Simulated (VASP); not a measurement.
Input:

```xyz
2
Lattice="0.0000 2.3932 2.3932 2.3932 0.0000 2.3932 2.3932 2.3932 0.0000" Properties=species:S:1:pos:R:3 pbc="T T T"
B      0.0000     0.0000     0.0000
As     1.1966     1.1966     1.1966
```

The numbers are results of r2SCAN meta-GGA, VASP's PBE PAW potentials (set 64) (plane waves; VASP), not measurements. Numerical set-up: 600 eV cut-off, 12×12×12 Γ-centred mesh, Gaussian smearing of 0.050 eV, potentials B As.

Each row applies one change to this cell, which was relaxed at other settings and keeps the small stress of the first row; at a fixed cut-off the stress holds a Pulay part, so it need not integrate to ΔE exactly. Stress is in GPa, positive when the cell is compressed; gaps are those on the k-mesh, and 0.00 means metallic.

```json
[
 {"change": "none", "ΔE (meV/atom)": "0.0", "σxx": "0.01", "σyy": "0.01", "σzz": "0.01", "largest shear component, with its sign (GPa)": "0.00", "gap (eV)": "1.39"},
 {"change": "shear strain γ_xy = +0.5 % with the ions relaxed", "ΔE (meV/atom)": "0.2", "σxx": "0.01", "σyy": "0.01", "σzz": "0.01", "largest shear component, with its sign (GPa)": "-0.79", "gap (eV)": "1.36"},
 {"change": "shear strain γ_xy = -0.5 % with the ions relaxed", "ΔE (meV/atom)": "0.2", "σxx": "0.01", "σyy": "0.01", "σzz": "0.01", "largest shear component, with its sign (GPa)": "0.79", "gap (eV)": "1.36"},
 {"change": "shear strain γ_xy = +1.0 % with the ions relaxed", "ΔE (meV/atom)": "0.7", "σxx": "0.03", "σyy": "0.03", "σzz": "0.01", "largest shear component, with its sign (GPa)": "-1.58", "gap (eV)": "1.34"},
 {"change": "shear strain γ_xy = -1.0 % with the ions relaxed", "ΔE (meV/atom)": "0.7", "σxx": "0.03", "σyy": "0.03", "σzz": "0.01", "largest shear component, with its sign (GPa)": "1.58", "gap (eV)": "1.34"},
 {"change": "shear strain γ_xy = +1.5 % with the ions relaxed", "ΔE (meV/atom)": "1.5", "σxx": "0.05", "σyy": "0.05", "σzz": "0.00", "largest shear component, with its sign (GPa)": "-2.36", "gap (eV)": "1.30"},
 {"change": "shear strain γ_xy = -1.5 % with the ions relaxed", "ΔE (meV/atom)": "1.5", "σxx": "0.05", "σyy": "0.05", "σzz": "0.00", "largest shear component, with its sign (GPa)": "2.36", "gap (eV)": "1.30"},
 {"change": "shear strain γ_xy = +2.0 % with the ions relaxed", "ΔE (meV/atom)": "2.7", "σxx": "0.08", "σyy": "0.08", "σzz": "0.00", "largest shear component, with its sign (GPa)": "-3.15", "gap (eV)": "1.26"},
 {"change": "shear strain γ_xy = -2.0 % with the ions relaxed", "ΔE (meV/atom)": "2.7", "σxx": "0.08", "σyy": "0.08", "σzz": "0.00", "largest shear component, with its sign (GPa)": "3.15", "gap (eV)": "1.26"},
 {"change": "shear strain γ_xy = +2.5 % with the ions relaxed", "ΔE (meV/atom)": "4.2", "σxx": "0.12", "σyy": "0.12", "σzz": "0.00", "largest shear component, with its sign (GPa)": "-3.94", "gap (eV)": "1.22"},
 {"change": "shear strain γ_xy = -2.5 % with the ions relaxed", "ΔE (meV/atom)": "4.2", "σxx": "0.12", "σyy": "0.12", "σzz": "0.00", "largest shear component, with its sign (GPa)": "3.94", "gap (eV)": "1.22"},
 {"change": "shear strain γ_xy = +3.0 % with the ions relaxed", "ΔE (meV/atom)": "6.1", "σxx": "0.17", "σyy": "0.17", "σzz": "0.00", "largest shear component, with its sign (GPa)": "-4.73", "gap (eV)": "1.17"},
 {"change": "shear strain γ_xy = -3.0 % with the ions relaxed", "ΔE (meV/atom)": "6.1", "σxx": "0.17", "σyy": "0.17", "σzz": "0.00", "largest shear component, with its sign (GPa)": "4.73", "gap (eV)": "1.17"}
]
```

Failed runs are left out, and for metals the shear rows, which the mesh's noise covers.

The compound is BAs in the zinc blende structure.
